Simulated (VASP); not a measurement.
Output of a VASP run:

**OSZICAR**
```
       N       E                     dE             d eps       ncg     rms          rms(c)
DAV:   1     0.188664411215E+03    0.18866E+03   -0.11038E+04  1600   0.135E+03
DAV:   2    -0.297116755810E+01   -0.19164E+03   -0.18937E+03  1808   0.348E+02
DAV:   3    -0.211076492156E+02   -0.18136E+02   -0.17854E+02  2504   0.995E+01
DAV:   4    -0.216014678241E+02   -0.49382E+00   -0.49366E+00  2032   0.167E+01
DAV:   5    -0.216234961001E+02   -0.22028E-01   -0.22027E-01  2520   0.285E+00    0.122E+01
DAV:   6    -0.201388150050E+02    0.14847E+01   -0.53153E+01  2208   0.496E+01    0.133E+01
DAV:   7    -0.186365890038E+02    0.15022E+01   -0.40362E+01  2232   0.393E+01    0.528E+00
DAV:   8    -0.182187325695E+02    0.41786E+00   -0.50858E+00  2032   0.161E+01    0.202E+00
DAV:   9    -0.181850873768E+02    0.33645E-01   -0.24101E-01  1968   0.375E+00    0.809E-01
DAV:  10    -0.181815156457E+02    0.35717E-02   -0.84308E-02  2296   0.198E+00    0.252E-01
DAV:  11    -0.181820614225E+02   -0.54578E-03   -0.21718E-02  2136   0.996E-01    0.207E-01
DAV:  12    -0.181813603594E+02    0.70106E-03   -0.38791E-03  2112   0.430E-01    0.465E-02
DAV:  13    -0.181813600908E+02    0.26862E-06   -0.10994E-04  1888   0.748E-02    0.287E-02
DAV:  14    -0.181813497903E+02    0.10301E-04   -0.13448E-04  2416   0.670E-02    0.616E-03
DAV:  15    -0.181813516100E+02   -0.18197E-05   -0.56569E-06  1720   0.200E-02    0.202E-03
DAV:  16    -0.181813517244E+02   -0.11445E-06   -0.61709E-07  1696   0.611E-03    0.170E-03
DAV:  17    -0.181813517462E+02   -0.21741E-07   -0.15211E-07  1088   0.316E-03
   1 F= -.18181352E+02 E0= -.18181245E+02  d E =-.181814E+02
       N       E                     dE             d eps       ncg     rms          rms(c)
DAV:   1    -0.181864155709E+02   -0.50638E-02   -0.36639E-01  1600   0.285E+00    0.220E-01
DAV:   2    -0.181876918546E+02   -0.12763E-02   -0.16924E-02  1664   0.792E-01    0.139E-01
DAV:   3    -0.181876334305E+02    0.58424E-04   -0.15149E-03  2352   0.294E-01    0.764E-02
DAV:   4    -0.181876025851E+02    0.30845E-04   -0.29825E-04  1984   0.108E-01    0.602E-02
DAV:   5    -0.181876021998E+02    0.38534E-06   -0.79143E-05  1664   0.686E-02    0.127E-02
DAV:   6    -0.181876031970E+02   -0.99718E-06   -0.78930E-06  1648   0.227E-02    0.433E-03
DAV:   7    -0.181876035817E+02   -0.38471E-06   -0.24205E-07  1840   0.433E-03    0.280E-03
DAV:   8    -0.181876035684E+02    0.13274E-07   -0.20661E-07  1256   0.273E-03
   2 F= -.18187604E+02 E0= -.18187482E+02  d E =-.625182E-02
       N       E                     dE             d eps       ncg     rms          rms(c)
DAV:   1    -0.181886419862E+02   -0.10384E-02   -0.41016E-01  1600   0.302E+00    0.234E-01
DAV:   2    -0.181900681573E+02   -0.14262E-02   -0.18983E-02  1664   0.843E-01    0.150E-01
DAV:   3    -0.181899993823E+02    0.68775E-04   -0.16566E-03  2336   0.312E-01    0.816E-02
DAV:   4    -0.181899670655E+02    0.32317E-04   -0.32574E-04  1984   0.114E-01    0.648E-02
DAV:   5    -0.181899661915E+02    0.87406E-06   -0.91122E-05  1648   0.738E-02    0.135E-02
DAV:   6    -0.181899672175E+02   -0.10260E-05   -0.89518E-06  1656   0.242E-02    0.455E-03
DAV:   7    -0.181899676130E+02   -0.39553E-06   -0.28413E-07  1848   0.460E-03    0.297E-03
DAV:   8    -0.181899675965E+02    0.16486E-07   -0.23024E-07  1320   0.287E-03
   3 F= -.18189968E+02 E0= -.18189846E+02  d E =-.861585E-02
```

### OUTCAR
```
------------------------ aborting loop because EDIFF is reached ----------------------------------------
  FORCE on cell =-STRESS in cart. coord.  units (eV):
  Direction    XX          YY          ZZ          XY          YZ          ZX
  --------------------------------------------------------------------------------------
  Total       -1.0071270     -1.0071270      0.0061860      0.0000000      0.0000000     -0.0000000
  in kB      -21.7841360    -21.7841370      0.1338037      0.0000000      0.0000000     -0.0000000
  external PRESSURE =     -14.4781565 kB  Pullay stress =       0.0000000 kB
  volume of cell :       74.07
      direct lattice vectors                 reciprocal lattice vectors
     1.805512046 -3.127238669  0.000000000     0.276929750 -0.159885462  0.000000000
     1.805512046  3.127238669  0.000000000     0.276929750  0.159885462  0.000000000
     0.000000000  0.000000000  6.559383928     0.000000000  0.000000000  0.152453342
  FREE ENERGIE OF THE ION-ELECTRON SYSTEM (eV)
  ---------------------------------------------------
  free  energy   TOTEN  =       -18.1899675965 eV

  energy  without entropy=      -18.1896023945  energy(sigma->0) =      -18.18984586

 reached required accuracy - stopping structural energy minimisation
```
(Selected blocks of OUTCAR.)

File POSCAR:
```
TiSe2
1
    1.8055120457    -3.1272386688     0.0000000000
    1.8055120457     3.1272386688     0.0000000000
    0.0000000000     0.0000000000     6.5593839283
Ti Se
1 2
Direct
  0.0000000000   0.0000000000   0.0000000000
  0.3333330000   0.6666670000   0.2361886263
  0.6666670000   0.3333330000   0.7638113737
```

**Question.** Write an INCAR and KPOINTS that could have produced this output.

**Answer.** Several could match; the one computed here: the input of the run itself, PBE GGA, plane waves, VASP's PBE PAW potentials (set 64).

**INCAR**
```
! general
SYSTEM  = TiSe2
PREC    = Accurate
ENCUT   = 480
LREAL   = .False.   ! projection in real space or not
LASPH   = .True.   ! aspherical one-centre terms

! electronic loop
EDIFF   = 1E-7   ! SCF stop (eV)
NELM    = 100
ALGO    = Normal
LMAXMIX = 4

! smearing
ISMEAR  = 1
SIGMA   = 0.1   ! width (eV)

! functional
GGA     = PE

! ions
IBRION  = 2   ! conjugate gradients
NSW     = 30
ISIF    = 2   ! forces and stress, cell fixed
EDIFFG  = -0.01   ! ionic stop

! output
LWAVE   = .False.
LCHARG  = .False.
```

File KPOINTS:
```
Automatic mesh
0
Gamma
10 10 4
0 0 0
```

POTCAR, in this order: Ti_sv Se (PBE.64 set). Program: vasp_std.

Without a dispersion term in the relaxation, distances and binding between the weakly bound layers, chains or molecules are unreliable, and so is what depends on them.

The compound is TiSe2 in the 1T layered structure. This cell was strained or had an atom moved on purpose. Symmetry was kept, so distortions that lower it aren't found.
